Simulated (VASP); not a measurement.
Method: revTPSS meta-GGA, VASP's PBE PAW potentials (set 64) (plane waves; VASP).

VASP ran on this input.

File POSCAR:
```
KZnF3
1.0
  4.0500000000   0.0000000000   0.0000000000
  0.0000000000   4.0500000000   0.0000000000
  0.0000000000   0.0000000000   4.0500000000
K Zn F
1 1 3
Cartesian
  0.0000000000   0.0000000000   0.0000000000
  2.0250000000   2.0250000000   2.0250000000
  2.0250000000   0.0000000000   2.0250000000
  0.0000000000   2.0250000000   2.0250000000
  2.0250000000   2.0250000000   0.0000000000
```

**KPOINTS**
```
Automatic mesh
0
G
  5 5 5
0 0 0
```

**INCAR**
```
SYSTEM = KZnF3
PREC = Accurate; ENCUT = 520; LREAL = .False.
LASPH = .True.
EDIFF = 1E-6; NELM = 100; ALGO = Normal
LMAXMIX = 4; LMIXTAU = .True.
ISMEAR = 0; SIGMA = 0.05
METAGGA = RTPSS
IBRION = 2; NSW = 60; ISIF = 3
EDIFFG = -0.02
LWAVE = .False.; LCHARG = .False.
```

POTCAR, in this order: K_sv Zn F (PBE.64 set). Program: vasp_std.

Output

File OSZICAR:
```
       N       E                     dE             d eps       ncg     rms          rms(c)
DAV:   1     0.523748931561E+03    0.52375E+03   -0.24064E+04   500   0.228E+03
DAV:   2     0.446057003170E+02   -0.47914E+03   -0.46723E+03   653   0.583E+02
DAV:   3    -0.553379329123E+01   -0.50139E+02   -0.49868E+02   596   0.198E+02
DAV:   4    -0.780919770171E+01   -0.22754E+01   -0.22692E+01   856   0.476E+01
DAV:   5    -0.784865929766E+01   -0.39462E-01   -0.39394E-01   664   0.461E+00    0.118E+02
DAV:   6    -0.132993671891E+02   -0.54507E+01   -0.22767E+02   500   0.205E+02    0.391E+01
DAV:   7    -0.208087660310E+02   -0.75094E+01   -0.20792E+01   728   0.515E+01    0.320E+01
DAV:   8    -0.196367299902E+02    0.11720E+01   -0.39743E+00   639   0.199E+01    0.217E+01
DAV:   9    -0.205934751742E+02   -0.95675E+00   -0.10445E+00   622   0.141E+01    0.174E+01
DAV:  10    -0.201100684355E+02    0.48341E+00   -0.87102E-01   631   0.153E+01    0.159E+00
DAV:  11    -0.206272848409E+02   -0.51722E+00   -0.33589E-01   507   0.654E+00    0.153E+00
DAV:  12    -0.206128484140E+02    0.14436E-01   -0.29340E-02   663   0.158E+00    0.462E-01
DAV:  13    -0.206242003329E+02   -0.11352E-01   -0.27262E-02   830   0.211E+00    0.262E-01
DAV:  14    -0.206261849058E+02   -0.19846E-02   -0.40312E-03   647   0.712E-01    0.218E-01
DAV:  15    -0.206262742314E+02   -0.89326E-04   -0.33708E-04   676   0.152E-01    0.120E-01
DAV:  16    -0.206263065808E+02   -0.32349E-04   -0.10861E-04   590   0.105E-01    0.230E-02
DAV:  17    -0.206262923300E+02    0.14251E-04   -0.27492E-05   686   0.595E-02    0.114E-02
DAV:  18    -0.206262961471E+02   -0.38171E-05   -0.30232E-06   671   0.152E-02    0.170E-03
DAV:  19    -0.206262965468E+02   -0.39966E-06   -0.99360E-07   340   0.142E-02
   1 F= -.20626297E+02 E0= -.20626297E+02  d E =-.206263E+02
       N       E                     dE             d eps       ncg     rms          rms(c)
DAV:   1    -0.207205474834E+02   -0.94251E-01   -0.20188E+00   565   0.194E+01    0.245E+00
DAV:   2    -0.206309561753E+02    0.89591E-01   -0.38255E-01   554   0.617E+00    0.710E-01
DAV:   3    -0.206298306965E+02    0.11255E-02   -0.19040E-02   690   0.364E+00    0.427E-01
DAV:   4    -0.206275569207E+02    0.22738E-02   -0.59221E-03   827   0.108E+00    0.190E-01
DAV:   5    -0.206257757439E+02    0.17812E-02   -0.59886E-03   520   0.817E-01    0.137E-01
DAV:   6    -0.206293473069E+02   -0.35716E-02   -0.44928E-03   507   0.671E-01    0.657E-02
DAV:   7    -0.206299249545E+02   -0.57765E-03   -0.67231E-04   539   0.194E-01    0.104E-02
DAV:   8    -0.206299841218E+02   -0.59167E-04   -0.38804E-05   628   0.794E-02    0.409E-03
DAV:   9    -0.206299840038E+02    0.11795E-06   -0.41983E-06   489   0.322E-02
   2 F= -.20629984E+02 E0= -.20629984E+02  d E =-.368746E-02
```

OUTCAR:
```
------------------------ aborting loop because EDIFF is reached ----------------------------------------
  FORCE on cell =-STRESS in cart. coord.  units (eV):
  Direction    XX          YY          ZZ          XY          YZ          ZX
  --------------------------------------------------------------------------------------
  Total       -0.0569803     -0.0569803     -0.0569803      0.0000000      0.0000000     -0.0000000
  in kB       -1.3530194     -1.3530194     -1.3530194      0.0000000      0.0000000     -0.0000000
  external PRESSURE =      -1.3530194 kB  Pullay stress =       0.0000000 kB
  volume of cell :       67.47
      direct lattice vectors                 reciprocal lattice vectors
     4.071088253  0.000000000 -0.000000000     0.245634567 -0.000000000 -0.000000000
     0.000000000  4.071088253  0.000000000    -0.000000000  0.245634567 -0.000000000
     0.000000000  0.000000000  4.071088253     0.000000000 -0.000000000  0.245634567
 POSITION                                       TOTAL-FORCE (eV/Angst)
 -----------------------------------------------------------------------------------
      0.00000      0.00000      0.00000        -0.000000     -0.000000      0.000000
      2.03554      2.03554      2.03554         0.000000      0.000000      0.000000
      2.03554      0.00000      2.03554        -0.000000      0.000000      0.000000
      0.00000      2.03554      2.03554         0.000000      0.000000      0.000000
      2.03554      2.03554      0.00000        -0.000000     -0.000000      0.000000
 -----------------------------------------------------------------------------------
    total drift:                                0.000000      0.000000     -0.000000
  FREE ENERGIE OF THE ION-ELECTRON SYSTEM (eV)
  ---------------------------------------------------
  free  energy   TOTEN  =       -20.6299840038 eV

  energy  without entropy=      -20.6299840038  energy(sigma->0) =      -20.62998400

 reached required accuracy - stopping structural energy minimisation
```
(Selected blocks of OUTCAR.)

File CONTCAR:
```
KZnF3
   1.00000000000000
     4.0710882531931496    0.0000000000000000   -0.0000000000000000
     0.0000000000000000    4.0710882531931496    0.0000000000000000
     0.0000000000000000    0.0000000000000000    4.0710882531931496
  K               Zn              F
     1     1     3
Direct
     0.0000000000000000    0.0000000000000000    0.0000000000000000
     0.5000000000000000    0.5000000000000000    0.5000000000000000
     0.5000000000000000    0.0000000000000000    0.5000000000000000
     0.0000000000000000    0.5000000000000000    0.5000000000000000
     0.5000000000000000    0.5000000000000000    0.0000000000000000
```

The compound is KZnF3 in the cubic perovskite structure. This run relaxes it. Symmetry was kept, so distortions that lower it aren't found. The start is a generated cubic cell with a = 4.05 Å, not yet relaxed.
